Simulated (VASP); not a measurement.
Calculation: vdW-DF-cx, VASP's PBE PAW potentials (set 64) (plane waves; VASP).

Input for VASP

### INCAR
```
LCHARG=.FALSE.
ICHARG=11
LWAVE=.FALSE.
EDIFF=1E-7
SYSTEM=TiS2
ENCUT=520   ! plane-wave cut-off (eV)
NELM=100
PREC=Accurate
GGA=CX
ISMEAR=0   ! Gaussian
LUSE_VDW=.TRUE.
LASPH=.TRUE.   ! aspherical one-centre terms
LORBIT=11   ! lm-projected
AGGAC=0.0
LREAL=.FALSE.   ! projection in real space or not
LMAXMIX=4   ! l cut-off of mixed one-centre charges
SIGMA=0.05
ALGO=Normal   ! blocked Davidson
```

**POSCAR**
```
TiS2
1
    1.6815062299    -2.9124545809     0.0000000000
    1.6815062299     2.9124545809    -0.0000000000
    0.0000000000    -0.0000000000     5.5844216943
Ti S
1 2
Direct
  0.0000000000   0.0000000000   0.0000000000
  0.3333330000   0.6666670000   0.2561188102
  0.6666670000   0.3333330000   0.7438811898
```

### KPOINTS
```
k-points along high-symmetry lines
10
Line-mode
Reciprocal
  0.000000   0.000000   0.000000 ! GAMMA
  0.500000  -0.000000   0.000000 ! M

  0.500000  -0.000000   0.000000 ! M
  0.333333   0.333333   0.000000 ! K

  0.333333   0.333333   0.000000 ! K
  0.000000   0.000000   0.000000 ! GAMMA

  0.000000   0.000000   0.000000 ! GAMMA
  0.000000   0.000000   0.500000 ! A

  0.000000   0.000000   0.500000 ! A
  0.500000  -0.000000   0.500000 ! L

  0.500000  -0.000000   0.500000 ! L
  0.333333   0.333333   0.500000 ! H

  0.333333   0.333333   0.500000 ! H
  0.000000   0.000000   0.500000 ! A

  0.500000  -0.000000   0.500000 ! L
  0.500000  -0.000000   0.000000 ! M

  0.333333   0.333333   0.500000 ! H
  0.333333   0.333333   0.000000 ! K
```

POTCAR, in this order: Ti_sv S (PBE.64 set). Program: vasp_std. Read from the step before: CHGCAR.

What VASP printed:

**OSZICAR**
```
       N       E                     dE             d eps       ncg     rms          rms(c)
DAV:   1     0.205344832492E+03    0.20534E+03   -0.12327E+04  2880   0.153E+03
DAV:   2     0.386300156323E+01   -0.20148E+03   -0.19963E+03  3320   0.388E+02
DAV:   3    -0.132429535676E+02   -0.17106E+02   -0.16620E+02  4640   0.103E+02
DAV:   4    -0.137509974661E+02   -0.50804E+00   -0.49705E+00  3496   0.173E+01
DAV:   5    -0.137744352436E+02   -0.23438E-01   -0.23423E-01  4464   0.313E+00
DAV:   6    -0.137746867666E+02   -0.25152E-03   -0.25151E-03  3632   0.311E-01
DAV:   7    -0.137746943870E+02   -0.76205E-05   -0.76202E-05  4576   0.437E-02
DAV:   8    -0.137746944727E+02   -0.85637E-07   -0.85486E-07  3744   0.437E-03
   1 F= -.13774694E+02 E0= -.13772312E+02  d E =-.476553E-02
```

OUTCAR:
```
 val. band max:        6.0219534484   @ k =   0.5000   0.0000   0.2222

 cond. band min:       6.0408210073   @ k =   0.0000   0.0000   0.1667



 k-point     1 :       0.0000    0.0000    0.0000
  band No.  band energies     occupation
      1     -51.4324      2.00000
      2     -27.7977      2.00000
      3     -27.7444      2.00000
      4     -27.7444      2.00000
      5      -8.0050      2.00000
      6      -6.1714      2.00000
      7       0.3043      2.00000
      8       3.1645      2.00000
      9       3.1646      2.00000
     10       6.0168      1.44026
     11       6.1020      0.06747
     12       6.1020      0.06743
     13       6.4350      0.00000
     14       6.4350      0.00000
     15       6.7699      0.00000
     16       9.4026      0.00000

 k-point     2 :       0.0556    0.0000    0.0000
  band No.  band energies     occupation
      1     -51.4320      2.00000
      2     -27.7968      2.00000
      3     -27.7490      2.00000
      4     -27.7454      2.00000
      5      -7.9662      2.00000
      6      -6.1628      2.00000
      7       0.3520      2.00000
      8       3.0891      2.00000
      9       3.1782      2.00000
     10       5.6830      2.00000
     11       5.8359      2.00000
     12       6.0117      1.53207
     13       6.5643      0.00000
     14       6.6836      0.00000
     15       6.8649      0.00000
     16       9.3197      0.00000

 k-point     3 :       0.1111    0.0000    0.0000
  band No.  band energies     occupation
      1     -51.4307      2.00000
      2     -27.7942      2.00000
      3     -27.7622      2.00000
      4     -27.7484      2.00000
      5      -7.8517      2.00000
      6      -6.1381      2.00000
      7       0.4932      2.00000
      8       2.8927      2.00000
      9       3.2157      2.00000
     10       4.9657      2.00000
     11       5.4651      2.00000
     12       5.9424      1.99276
     13       6.5535      0.00000
     14       6.9966      0.00000
...
```

The density is held fixed in this step, so its total energy and stress have no physical meaning.

The compound is TiS2 in the 1T layered structure. It was relaxed first.
